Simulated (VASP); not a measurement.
Here is the system:

Space group Fm-3m (No. 225); a = 6.8900 Å, b = 6.8900 Å, c = 6.8900 Å, α = 90.00°, β = 90.00°, γ = 90.00°

| atom | site | symmetry | x | y | z |
|---|---|---|---|---|---|
| Rb | 4a | m-3m | 0.0000 | 0.0000 | 0.0000 |
| Br | 4b | m-3m | 0.5000 | 0.5000 | 0.5000 |
(The calculation used a cell of 2 atoms; values per cell refer to that cell.)

Level of theory: Bethe-Salpeter equation (Tamm-Dancoff) on G0W0 levels and PBE orbitals, VASP's PBE PAW potentials (set 64) (plane waves; VASP). Numerical set-up: PREC = Normal, 500 eV cut-off, 6×6×6 Γ-centred mesh, Gaussian smearing of 0.010 eV, potentials Rb_sv_GW Br_GW.

The mesh is coarse, so the spectrum and binding energies are not converged.

The BSE takes 3 valence and 4 conduction bands in the Tamm-Dancoff approximation; the smallest direct G0W0 gap on the mesh is 6.73 eV.

**Question.** Where does the first bright exciton lie on this mesh?

**Answer.** At 5.86 eV. Its distance from the direct gap isn't converged on a mesh this coarse and overstates the binding.

The points below are spaced more widely than the broadening of 0.1 eV, so they miss the tops of sharp peaks, that of the exciton at 5.86 eV among them, and don't show which peak is the highest. The fall of ε₂ to almost nothing at the upper end comes from taking only 4 conduction bands: transitions to higher bands, which absorb there too, are left out.

(ħω (eV), ε₂): (0.00, 0.00); (0.40, 0.00); (0.70, 0.00); (1.10, 0.00); (1.40, 0.01); (1.80, 0.01); (2.20, 0.01); (2.50, 0.01); (2.90, 0.01); (3.20, 0.02); (3.60, 0.02); (3.90, 0.03); (4.30, 0.04); (4.70, 0.07); (5.00, 0.11); (5.40, 0.30); (5.70, 1.55); (6.10, 1.31); (6.50, 1.57); (6.80, 0.66); (7.20, 4.88); (7.50, 2.76); (7.90, 1.44); (8.30, 1.52); (8.60, 1.45); (9.00, 1.49); (9.30, 1.32); (9.70, 0.72); (10.10, 0.98); (10.40, 1.24); (10.80, 3.50); (11.10, 1.20); (11.50, 0.77); (11.80, 0.65); (12.20, 0.28); (12.60, 0.22); (12.90, 0.06); (13.30, 0.03); (13.60, 0.02); (14.00, 0.02)

The compound is RbBr in the rock salt structure. The cell was not relaxed at this level.
